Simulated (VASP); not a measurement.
## VASP inputs for Li$_{3}$Bi (strained cubic alkali pnictide (D0_3 / full Heusler))

INCAR

```
LREAL = .FALSE.
SIGMA = 0.02
IBRION = -1
LWAVE = .FALSE.
NSW = 0
ALGO = Normal
METAGGA = R2SCAN
ISIF = 2
NELM = 120
ISMEAR = -1
ENCUT = 520
EDIFF = 1E-7
LASPH = .TRUE.
PREC = Accurate
LCHARG = .FALSE.
NBANDS = 20
```

KPOINTS

```
KPOINTS created by Atomic Simulation Environment
0
Gamma
6 6 6
0 0 0
```

KPOINTS_OPT

```
special points
7
Reciprocal
0.0000000000 0.0000000000 0.0000000000 1
0.5000000000 0.0000000000 0.5000000000 1
0.6250000000 0.2500000000 0.6250000000 1
0.3750000000 0.3750000000 0.7500000000 1
0.5000000000 0.5000000000 0.5000000000 1
0.5000000000 0.2500000000 0.7500000000 1
0.0750000000 0.0750000000 0.1500000000 1
```

POSCAR

```
Li Bi
 1.0000000000000000
     0.0000000000000000    3.1509932063999999    3.5915902385999998
     3.1509932063999999    0.0000000000000000    3.5915902385999998
     3.1509932063999999    3.1509932063999999    0.0000000000000000
 Li  Bi
   3   1
Cartesian
  1.5754966032000004  1.5754966032000004  1.7957951192999999
  4.7264898096000012  4.7264898096000012  5.3873853578999995
  3.1509932064000008  3.1509932064000008  3.5915902385999998
  0.0000000000000000  0.0000000000000000  0.0000000000000000
```

VASP ran with the recommended PBE PAW datasets (24 valence electrons in the cell).

Task: Predict the results.

Result: gap between bands v and c 0.58 eV; least direct gap 1.89 eV; pressure 1.7 GPa.

Band v is the last that the valence electrons fill when counted band by band, and c is the next. Levels in eV from the top of v:

```
point    v−1      v     c   c+1
    Γ  -0.15  -0.15  1.80  3.21
    X  -2.85  -2.51  0.58  3.21
    K  -3.21  -1.60  2.17  5.32
    L  -1.30  -0.41  1.48  2.86
    W  -2.98  -2.81  3.09  4.42
```

Run time: the r2SCAN single point behind this (4 atoms in its input) took 2.9 min of wall time on one MPI rank of Intel Xeon Platinum 8488C. Launch command: `mpirun -np 1 vasp_std`. The host was shared, so the time is rough.
